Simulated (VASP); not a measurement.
Method: PBE GGA, VASP's PBE PAW potentials (set 64) (plane waves; VASP).

Input for VASP

INCAR:
```
! general
SYSTEM  = Cu(211) slab
PREC    = Normal
ENCUT   = 400
LREAL   = Auto
LASPH   = .True.

! electronic loop
EDIFF   = 1E-6
NELM    = 100
NELMIN  = 4
ALGO    = Normal
LMAXMIX = 4

! smearing
ISMEAR  = 1
SIGMA   = 0.1

! functional
GGA     = PE

! output
LWAVE   = .False.
LCHARG  = .False.
LORBIT  = 11
LVHAR   = .True.

! other
LDIPOL  = .True.
IDIPOL  = 3
DIPOL   = 0.5 0.5 0.5
```

### KPOINTS
```
Automatic mesh
0
Gamma
5 11 1
0 0 0
```

### POSCAR
```
Cu(211) slab
1
    6.2899480672     0.0000000000     0.0000000000
    0.0000000000     2.5678602332     0.0000000000
    0.0000000000     0.0000000000    29.9148999888
Cu
20
Direct
  0.8387272540   0.2500000000   0.2678346217
  0.1658815930   0.7500000000   0.2894977078
  0.4966403776   0.2500000000   0.3119798904
  0.8279716360   0.7500000000   0.3387838633
  0.1676490635   0.2500000000   0.3634996166
  0.4999245030   0.7500000000   0.3880973107
  0.8342934051   0.2500000000   0.4128106594
  0.1675081754   0.7500000000   0.4379826753
  0.5007785777   0.2500000000   0.4626712868
  0.8334666431   0.7500000000   0.4873314535
  0.1665333569   0.2500000000   0.5126685465
  0.4992214223   0.7500000000   0.5373287132
  0.8324918246   0.2500000000   0.5620173247
  0.1657065949   0.7500000000   0.5871893406
  0.5000754970   0.2500000000   0.6119026893
  0.8323509365   0.7500000000   0.6365003834
  0.1720283640   0.2500000000   0.6612161367
  0.5033596224   0.7500000000   0.6880201096
  0.8341184070   0.2500000000   0.7105022922
  0.1612727460   0.7500000000   0.7321653783
```

POTCAR, in this order: Cu (PBE.64 set). Program: vasp_std. Read from the step before: WAVECAR.

The run wrote:

**OSZICAR**
```
       N       E                     dE             d eps       ncg     rms          rms(c)
DAV:   1    -0.716215636705E+02   -0.71622E+02   -0.64655E-04  6544   0.887E-01    0.691E-02
DAV:   2    -0.716224124019E+02   -0.84873E-03   -0.58532E-03  5512   0.271E+00    0.169E-01
DAV:   3    -0.716213418568E+02    0.10705E-02   -0.27346E-03  5472   0.186E+00    0.153E-02
DAV:   4    -0.716213482150E+02   -0.63582E-05   -0.92256E-05  8848   0.144E-01    0.670E-03
DAV:   5    -0.716213488349E+02   -0.61996E-06   -0.14785E-05  5804   0.327E-02    0.569E-03
DAV:   6    -0.716213482981E+02    0.53681E-06   -0.17183E-06  2832   0.179E-02
   1 F= -.71621348E+02 E0= -.71621228E+02  d E =-.361222E-03
```

OUTCAR:
```
------------------------ aborting loop because EDIFF is reached ----------------------------------------
  FORCE on cell =-STRESS in cart. coord.  units (eV):
  Direction    XX          YY          ZZ          XY          YZ          ZX
  --------------------------------------------------------------------------------------
  Total       -3.3558060     -4.1536058     -1.5695244      0.0000000      0.0000000      0.0928238
  in kB      -11.1275981    -13.7730418     -5.2044240      0.0000000      0.0000000      0.3077966
  external PRESSURE =     -10.0350213 kB  Pullay stress =       0.0000000 kB
  volume of cell :      483.18
      direct lattice vectors                 reciprocal lattice vectors
     6.289948067  0.000000000  0.000000000     0.158983825  0.000000000  0.000000000
     0.000000000  2.567860233  0.000000000     0.000000000  0.389429295  0.000000000
     0.000000000  0.000000000 29.914899989     0.000000000  0.000000000  0.033428158
 POSITION                                       TOTAL-FORCE (eV/Angst)
 -----------------------------------------------------------------------------------
      5.27555      0.64197      8.01225         0.006050     -0.000000      0.019200
      1.04339      1.92590      8.66029         0.011902      0.000000      0.010635
      3.12384      0.64197      9.33285        -0.012475     -0.000000     -0.014705
      5.20790      1.92590     10.13469        -0.001978     -0.000000      0.023450
      1.05450      0.64197     10.87405        -0.014547      0.000000     -0.005867
      3.14450      1.92590     11.60989        -0.000116     -0.000000     -0.011004
      5.24766      0.64197     12.34919        -0.008830     -0.000000      0.000703
      1.05362      1.92590     13.10221        -0.000434     -0.000000      0.004542
      3.14987      0.64197     13.84077        -0.001430     -0.000000      0.010160
      5.24246      1.92590     14.57847        -0.002504     -0.000000      0.018630
      1.04749      0.64197     15.33643         0.002504      0.000000     -0.018630
      3.14008      1.92590     16.07413         0.001430     -0.000000     -0.010160
      5.23633      0.64197     16.81269         0.000434      0.000000     -0.004542
      1.04229      1.92590     17.56571         0.008830     -0.000000     -0.000703
      3.14545      0.64197     18.30501         0.000116     -0.000000      0.011004
      5.23544      1.92590     19.04085         0.014547     -0.000000      0.005867
      1.08205      0.64197     19.78021         0.001978      0.000000     -0.023450
      3.16611      1.92590     20.58205         0.012475     -0.000000      0.014705
      5.24656      0.64197     21.25461        -0.011902     -0.000000     -0.010635
      1.01440      1.92590     21.90265        -0.006050      0.000000     -0.019200
 -----------------------------------------------------------------------------------
    total drift:                                0.000000     -0.000000     -0.000000
  FREE ENERGIE OF THE ION-ELECTRON SYSTEM (eV)
  ---------------------------------------------------
  free  energy   TOTEN  =       -71.6213482981 eV

  energy  without entropy=      -71.6209870763  energy(sigma->0) =      -71.62122789

 total charge

# of ion       s       p       d       tot
------------------------------------------
    1        0.456   0.242   9.217   9.914
    2        0.452   0.295   9.188   9.935
    3        0.442   0.317   9.177   9.937
    4        0.444   0.376   9.175   9.996
    5        0.438   0.364   9.176   9.979
    6        0.441   0.364   9.174   9.979
    7        0.442   0.374   9.169   9.985
    8        0.440   0.370   9.172   9.983
    9        0.441   0.371   9.170   9.982
   10        0.442   0.370   9.170   9.983
   11        0.442   0.370   9.170   9.983
   12        0.441   0.371   9.170   9.982
   13        0.440   0.370   9.172   9.983
   14        0.442   0.374   9.169   9.985
   15        0.441   0.364   9.174   9.979
   16        0.438   0.364   9.176   9.979
   17        0.444   0.376   9.175   9.996
   18        0.442   0.317   9.177   9.937
   19        0.452   0.295   9.188   9.935
   20        0.456   0.242   9.217   9.914
--------------------------------------------------
tot          8.875   6.889 183.580 199.344
```
(Selected blocks of OUTCAR.)

The cell is a thin slab with vacuum, built from Cu (fcc): (211) face.
